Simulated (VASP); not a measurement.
# Al(110)-(2x1)-Sn surface alloy in VASP, part 2 of 3

How does Al(110)-(2x1)-Sn surface alloy behave as a surface?

VASP 6.6.1; LDA; plane waves and PAW (Al, Sn).

So far. Step 2 (Relaxing the slab): The run ended after 13 ionic steps, 0.243 eV below its first step, once the forces on the free atoms met EDIFFG = -0.03.

## 3. Vacuum level and density of states

A static run writes the electrostatic potential without exchange and correlation (LVHAR), which is flat in the vacuum and gives the level to count from. The dipole correction cancels the field that unlike faces would set up across the vacuum.

Contents of INCAR:

```
SYSTEM = Al9Sn
PREC = Normal
ENCUT = 300
EDIFF = 1E-06
NELM = 120
ISMEAR = -1
SIGMA = 0.1
LREAL = .FALSE.
ALGO = Fast
GGA = CA
NBANDS = 39
LORBIT = 11
LWAVE = .TRUE.
LCHARG = .TRUE.
IDIPOL = 3
LDIPOL = .TRUE.
DIPOL = 0.5 0.5 0.49
LVHAR = .TRUE.
LVACPOTAV = .TRUE.
LELF = .TRUE.
NEDOS = 1500
```

Contents of POSCAR:

```
Al9Sn
1.0
    4.0500000000      0.0000000000      0.0000000000
    0.0000000000      5.7275649276      0.0000000000
    0.0000000000      0.0000000000     23.3155649276
Al Sn
9 1
Direct
    0.0000000000      0.0000000000      0.3703003166
    0.0000000000      0.5000000000      0.3748871073
    0.5000000000      0.2474456446      0.4282161536
    0.5000000000      0.7525543554      0.4282161536
    0.0000000000      0.0000000000      0.4864285563
    0.0000000000      0.5000000000      0.4923703578
    0.5000000000      0.2463005886      0.5478273257
    0.5000000000      0.7536994114      0.5478273257
    0.0000000000      0.0000000000      0.6027476612
    0.0000000000      0.5000000000      0.6203022242
```

Contents of KPOINTS:

```
Automatic mesh
0
Gamma
7 5 1
0 0 0
```

The projector-augmented-wave data sets are Al and Sn (LDA family, release 64).

The run is started by

```bash
> mpirun -np 4 vasp_std
```

Log:

```text
[banner, memory and clock lines left out]
running    4 mpi-ranks, on    1 nodes
 distrk:  each k-point on    4 cores,    1 groups
 distr:  one band on    1 cores,    4 groups

 POSCAR found type information on POSCAR AlSn
 POSCAR found :  2 types and      10 ions
 LDA part: xc-table for (Slater(with rela. corr.)+CA(PZ))
 , standard interpolation
|                                                                             |
|           W    W    AA    RRRRR   N    N  II  N    N   GGGG   !!!           |
|           W    W   A  A   R    R  NN   N  II  NN   N  G    G  !!!           |
|           W    W  A    A  R    R  N N  N  II  N N  N  G       !!!           |
|           W WW W  AAAAAA  RRRRR   N  N N  II  N  N N  G  GGG   !            |
|           WW  WW  A    A  R   R   N   NN  II  N   NN  G    G                |
|           W    W  A    A  R    R  N    N  II  N    N   GGGG   !!!           |
|                                                                             |
|     The number of bands has been changed from the values supplied in        |
|     The orbitals not found in the WAVECAR file will be initialized with     |
|     random numbers, which is usually adequate. For correlated               |
|     calculations, however, you should redo the groundstate calculation.     |
|     I found NBANDS = 39. Now, NBANDS = 40.                                  |
|                                                                             |

 POSCAR, INCAR and KPOINTS ok, starting setup
 FFT: planning ... GRIDC
 FFT: planning ... GRID_SOFT
 FFT: planning ... GRID
 WAVECAR not read
 entering main loop
       N       E                     dE             d eps       ncg     rms          rms(c)
DAV:   1     0.576091307650E+02    0.57609E+02   -0.63470E+03   960   0.346E+02
DAV:   2    -0.359151264100E+02   -0.93524E+02   -0.87231E+02  1320   0.865E+01
DAV:   3    -0.411941283298E+02   -0.52790E+01   -0.50634E+01  1200   0.189E+01
DAV:   4    -0.413868380110E+02   -0.19271E+00   -0.19251E+00  1376   0.433E+00
DAV:   5    -0.413930066798E+02   -0.61687E-02   -0.61683E-02  1368   0.733E-01    0.539E+00
RMM:   6    -0.395971168667E+02    0.17959E+01   -0.41586E-01  1070   0.108E+00    0.301E+00
RMM:   7    -0.398476494106E+02   -0.25053E+00   -0.12457E-01  1227   0.761E-01    0.235E+00
RMM:   8    -0.392560553762E+02    0.59159E+00   -0.51785E-02  1252   0.494E-01    0.117E+00
RMM:   9    -0.391706673805E+02    0.85388E-01   -0.38934E-02  1233   0.452E-01    0.322E-01
RMM:  10    -0.391647668222E+02    0.59006E-02   -0.75449E-03  1304   0.250E-01    0.138E-01
RMM:  11    -0.391650377731E+02   -0.27095E-03   -0.26086E-03  1287   0.149E-01    0.628E-02
RMM:  12    -0.391665934630E+02   -0.15557E-02   -0.16999E-03  1278   0.990E-02    0.308E-02
RMM:  13    -0.391681307212E+02   -0.15373E-02   -0.55288E-04  1317   0.586E-02    0.163E-02
RMM:  14    -0.391690101269E+02   -0.87941E-03   -0.17251E-04  1357   0.328E-02    0.106E-02
RMM:  15    -0.391695910680E+02   -0.58094E-03   -0.64518E-05  1305   0.183E-02    0.431E-03
RMM:  16    -0.391697776220E+02   -0.18655E-03   -0.26321E-05  1284   0.119E-02    0.541E-03
RMM:  17    -0.391698246900E+02   -0.47068E-04   -0.67839E-06  1193   0.649E-03    0.377E-03
RMM:  18    -0.391698507184E+02   -0.26028E-04   -0.22226E-06  1130   0.372E-03    0.172E-03
RMM:  19    -0.391698617201E+02   -0.11002E-04   -0.16496E-06  1140   0.267E-03    0.874E-04
RMM:  20    -0.391698732421E+02   -0.11522E-04   -0.44228E-07  1057   0.180E-03    0.832E-04
RMM:  21    -0.391698791169E+02   -0.58747E-05   -0.37806E-07  1071   0.135E-03    0.552E-04
RMM:  22    -0.391698816434E+02   -0.25266E-05   -0.11333E-07   932   0.981E-04    0.245E-04
RMM:  23    -0.391698837497E+02   -0.21063E-05   -0.88126E-08   954   0.807E-04    0.133E-04
RMM:  24    -0.391698839508E+02   -0.20101E-06   -0.12761E-08   755   0.631E-04
|                                                                             |
|           W    W    AA    RRRRR   N    N  II  N    N   GGGG   !!!           |
|           W    W   A  A   R    R  NN   N  II  NN   N  G    G  !!!           |
|           W    W  A    A  R    R  N N  N  II  N N  N  G       !!!           |
|           W WW W  AAAAAA  RRRRR   N  N N  II  N  N N  G  GGG   !            |
|           WW  WW  A    A  R   R   N   NN  II  N   NN  G    G                |
|           W    W  A    A  R    R  N    N  II  N    N   GGGG   !!!           |
|                                                                             |
|     Did not find any points to average over, which means that no vacuum     |
|     field-free region was found. Please increase the size of  your cell     |
|     in the dimension of the dipole correction to obtain accurate            |
|     workfunction values.                                                    |
|                                                                             |

   1 F= -.39169884E+02 E0= -.39089123E+02  d E =-.161522E+00
 writing wavefunctions
```

Elapsed: 41 s, on 4 MPI ranks of Intel Xeon Platinum 8259CL at 2.50GHz (Skylake/Cascade Lake), shared host; peak memory 0.62 GiB; 2.7 min of CPU time.

From OUTCAR (step 3):

```text
The static configuration has the point symmetry C_2v.

 Found     12 irreducible k-points:

   k-points           NKPTS =     12   k-points in BZ     NKDIM =     12   number of bands    NBANDS=     40

   NELECT =      31.0000    total number of electrons

 dipolmoment           0.000000      0.000000      0.001253 electrons x Angstroem

 E-fermi :  -0.3711

 k-point     1 :       0.0000    0.0000    0.0000
  band No.  band energies     occupation
    ...
     10      -2.8407      2.00000
     11      -2.3230      2.00000
     12      -1.6195      1.99999
     13      -1.4380      1.99995
     14      -1.3906      1.99993
     15      -0.0408      0.07096
     16       0.2653      0.00344
     17       0.8201      0.00001
     18       0.9771      0.00000
     19       1.1511      0.00000
    ...

 k-point     2 :       0.1429    0.0000    0.0000
  band No.  band energies     occupation
    ...
     11      -2.6983      2.00000
     12      -2.1800      2.00000
     13      -1.3810      1.99992
     14      -0.5691      1.75737
     15      -0.3501      0.89527
     16      -0.1939      0.29056
     17       0.1204      0.01457
     18       0.3929      0.00096
     19       0.8355      0.00001
     20       0.9306      0.00000
    ...

  Total       -3.3851044     -3.3012638     -0.1639519      0.0000000      0.0000000      0.0000000
  in kB      -10.0279384     -9.7795715     -0.4856865      0.0000000      0.0000000      0.0000000
  external PRESSURE =      -6.7643988 kB  Pullay stress =       0.0000000 kB

 POSITION                                       TOTAL-FORCE (eV/Angst)
 -----------------------------------------------------------------------------------
      0.00000      0.00000      8.63376         0.000000      0.000000      0.012909
      0.00000      2.86378      8.74070         0.000000      0.000000     -0.004823
      2.02500      1.41726      9.98410         0.000000      0.010783     -0.004620
      2.02500      4.31030      9.98410         0.000000     -0.010783     -0.004620
      0.00000      0.00000     11.34136         0.000000      0.000000      0.021138
      0.00000      2.86378     11.47989         0.000000      0.000000     -0.013648
      2.02500      1.41070     12.77290         0.000000     -0.009072      0.000624
      2.02500      4.31686     12.77290        -0.000000      0.009072      0.000624
      0.00000      0.00000     14.05340         0.000000      0.000000     -0.005085
      0.00000      2.86378     14.46270         0.000000      0.000000     -0.002500
 -----------------------------------------------------------------------------------
    total drift:                               -0.000000     -0.000000      0.000672

  FREE ENERGIE OF THE ION-ELECTRON SYSTEM (eV)
  ---------------------------------------------------
  free  energy   TOTEN  =       -39.1698839508 eV

  energy  without entropy=      -39.0083619009  energy(sigma->0) =      -39.08912293

 vacuum level on the upper side and lower side of the slab         3.836         3.826

 total charge
# of ion       s       p       d       tot
------------------------------------------
    1        0.487   0.306   0.000   0.793
    2        0.487   0.309   0.000   0.796
    3        0.443   0.349   0.000   0.792
    4        0.443   0.349   0.000   0.792
    5        0.444   0.371   0.000   0.815
    6        0.443   0.354   0.000   0.797
    7        0.445   0.352   0.000   0.797
    8        0.445   0.352   0.000   0.797
    9        0.496   0.309   0.000   0.806
   10        1.513   1.476   0.112   3.101
--------------------------------------------------
tot          5.647   4.525   0.112  10.285

[... 6 parts as in an earlier step ...]

[... 6 further parts left out ...]
```

This step gave:

- electronic cycles: 24
- Fermi energy: -0.3711 eV
- DOS at the Fermi level: 4.919 states/eV/cell
- dipole moment: 0, 0, 0.001253 e·Å
- vacuum levels: 3.836, 3.826 eV
- work functions of the upper and lower face: 4.207, 4.197 eV

The density of states has structure finer than the step of the table below, so its rows give means over 1 eV, whole bins alone (the curve runs from -11.9 to 7.95 eV). Peaks (eV: height): total -2.2: 5.07, 0.5: 6.11, 1.7: 6.17, 5.2: 10.1; Al s -6.0: 0.764, -4.8: 0.627, -3.8: 0.506, 0.4: 0.494; Al p 1.7: 0.880, 3.7: 0.943, 5.2: 1.13, 6.4: 1.14; Sn s -9.2: 0.405, -8.6: 0.449, -8.0: 0.364, -6.8: 0.314; Sn p -2.3: 0.432, 0.1: 0.438, 2.7: 0.387, 3.2: 0.361.

Means over bins of 0.071 eV. The density of states by energy, zero at the Fermi level; means over each step; values in states/eV/cell:

```tsv
energy (eV)	total	Al s	Al p	Sn s	Sn p
-11	0.415	0.0986	0.00424	0.0349	0.00447
-10	0.983	0.213	0.0225	0.101	0.0132
-9	2.07	0.376	0.0765	0.334	0.0275
-8	2.00	0.354	0.109	0.254	0.0278
-7	1.98	0.341	0.129	0.220	0.0245
-6	3.06	0.547	0.225	0.174	0.0768
-5	2.88	0.491	0.245	0.105	0.100
-4	3.38	0.479	0.350	0.0906	0.171
-3	3.81	0.360	0.485	0.0724	0.282
-2	4.58	0.363	0.649	0.0580	0.326
-1	3.82	0.331	0.502	0.0494	0.269
0	4.94	0.443	0.607	0.0489	0.363
1	5.08	0.429	0.644	0.0351	0.310
2	5.22	0.334	0.724	0.0243	0.295
3	6.20	0.387	0.793	0.0395	0.330
4	6.76	0.341	0.830	0.0292	0.251
5	8.94	0.345	0.982	0.0335	0.271
6	8.38	0.274	1.04	0.0324	0.188
7	4.76	0.140	0.673	0.00932	0.0913
```

The planar average of the electrostatic potential oscillates, so the rows of the table below give means over windows of 1.4 Å about each position, cut where the curve ends. Its maxima inside the range that stand out by 2 % of the span (Å: eV): 9.3: -6.56, 10.7: -5.04, 12.1: -5.85, 13.4: -5.90. Its minima: 8.7: -10.2, 9.9: -10.6, 11.4: -10.4, 12.8: -10.6, 14.1: -9.23.

Zero at the Fermi level. Planar average of the electrostatic potential against height; means over each step:

height (Å), planar average of the electrostatic potential (eV) and a bar from the least value:
```
     0.70        4.2 ##############################
     2.10        4.2 ##############################
     3.50        4.2 ##############################
     4.90        4.2 ##############################
     6.30        4.0 ##############################
     7.70        0.2 #####################
     9.10       -8.5 
    10.50       -7.9 #
    11.90       -8.3 
    13.30       -8.2 #
    14.70       -4.8 #########
    16.10        3.4 ############################
    17.50        4.2 ##############################
    18.90        4.2 ##############################
    20.30        4.2 ##############################
    21.70        4.2 ##############################
    23.10        4.2 ##############################
```

Density of states in the PAW spheres, an atom over height of the layer and energy from the Fermi level.

Ten even steps from '0' (0.038 states/eV) to '9' (0.485 states/eV), each cell a mean:
```
22212129
21111129
12110127
11000016
11110117
11111115
22111128
22111119
11111117
11101117
11110116
10111115
10111114
11101114
10000003
00000003
01101105
01111115
00000005
00000004
00000003
00000006
```
Columns: height of the layer (Å) from 8.6 to 14.5 (not evenly spaced); rows upwards: energy from the Fermi level (eV) from -7.9 to 0.5.

Electrostatic potential energy in the cb plane at fractional x = 0.000, with atoms of Al and Sn within 0.2 Å of it. With pseudopotentials it is smooth inside the atoms' cores, unlike the true potential.

Values in eV, 8 rows by 16 columns, each cell a mean:
```
  3  -6 -48 -11 -17 -44  -4 -31 -32   1   4   4   4   4   4   4
  4   1  -4   0  -1  -4   1  -3  -3   2   4   4   4   4   4   4
  3   1  -9  -2  -2 -10  -1  -5 -17  -2   3   4   4   4   4   4
  3  -5 -59 -21 -15 -62  -8 -19 -34 -12   3   4   4   4   4   4
  3  -3 -46 -15 -11 -49  -6 -16 -32 -10   3   4   4   4   4   4
  4   2  -4  -1   0  -4   1  -2 -10   0   4   4   4   4   4   4
  3   0 -10  -2  -3 -10   0  -7  -7   2   4   4   4   4   4   4
  3  -8 -62 -15 -24 -57  -5 -41 -41   0   4   4   4   4   4   4
```
Columns run along c (16.0 Å, from fractional 0.27 to 0.95 of the cell; values clipped at the 3rd and 97th percentile), rows up along b (5.7 Å). Atoms in or near the plane, at fractional coordinates: Al at (0.37, 0.00), Al at (0.37, 0.50), Al at (0.49, 0.00), Al at (0.49, 0.50), Al at (0.60, 0.00), Sn at (0.62, 0.50).

Valence density in the cb plane at fractional x = 0.000, with atoms of Al and Sn within 0.2 Å of it. It is the smooth field of the valence electrons, not physical close to the nuclei.

Ten even steps from '0' (-0.06 e/Å³) to '9' (0.27 e/Å³), each cell a mean:
```
22346633688885358888633664322111111111111111
22246777777777778777777764322111111111111111
22235788766667777666788764322111111111111111
22234678765567776555678864322111111111111111
22234688766667877655789986422211111111111111
22235777777777777767887798532211111111111111
22245643578886336878961269742211111111111111
22245632478885226878950069742211111111111111
22235765677787557777874589632211111111111111
22235788776677777666799997532211111111111111
22234688765567776555689975322211111111111111
22234688765567776655678764322111111111111111
22235788776677777666788864322111111111111111
22346755788886568888755764322111111111111111
22346522588984248988622564322111111111111111
```
Columns run along c (16.0 Å, from fractional 0.27 to 0.95 of the cell), rows up along b (5.7 Å). Atoms in or near the plane, at fractional coordinates: Al at (0.37, 0.00), Al at (0.37, 0.50), Al at (0.49, 0.00), Al at (0.49, 0.50), Al at (0.60, 0.00), Sn at (0.62, 0.50).

ELF in the cb plane at fractional x = 0.000, with atoms of Al and Sn within 0.2 Å of it. It is the smooth field of the valence electrons, not physical close to the nuclei.

Ten even steps from '0' (0.00) to '9' (0.93), each cell a mean:
```
25789841246662014665312688742000000000000000
13689985444554345544446887531000000000000000
12468887633345555433457876421000000000000000
01357887632234554322356776531000000000000000
01367888643345665422367888763200000000000000
12578985444555334544578999986410000000000000
13689851135664102555688999997521002000000000
13689840036664002566788999998521000000000000
13578874345565223554678999997420000000000000
02468887543345555433468999875310000000000000
01357887632234554322357887542100000000000000
02467887532234554322357776421000000010000000
13578987543455555544457887421000000000000000
24789862245653125655323788641000000000000000
35799730146762004665300588752100000000000000
```
Columns run along c (16.0 Å, from fractional 0.27 to 0.95 of the cell), rows up along b (5.7 Å). Atoms in or near the plane, at fractional coordinates: Al at (0.37, 0.00), Al at (0.37, 0.50), Al at (0.49, 0.00), Al at (0.49, 0.50), Al at (0.60, 0.00), Sn at (0.62, 0.50).

The density of states holds every band computed, so its fall toward the upper end of the range is no gap.

The map of layer states is cut here 0.5 eV above the Fermi level, so it leaves out the states above that.

The vacuum level lies 4.21 eV above the Fermi level at the upper face; both faces agree, as the slab has next to no dipole.

The program found no field-free point at its default tolerance, but its printed level agrees with the flat part of the planar average.

On this mesh the fine structure of the density of states is sampling noise, and high empty states may be cut by the number of bands.

[end of part 2 of 3]

[Lines on the potential files, build, host, timing and source positions are cut from VASP's logs without a mark.]

[Logs are printed without paths, hosts, clocks, repeated set-up lines and the standing remarks that a program may print on its own settings, such as how far it seeks lower states.]

[Hosts, paths, dates, database ids (printed as entryN), source tags and the programs' standing remarks are cut or masked in the printed files.]

[In band tables of VASP the shares of atoms and orbitals are scaled to a sum of 1 inside the atoms' spheres.]

[Runs that stopped without an error message from VASP are left out.]
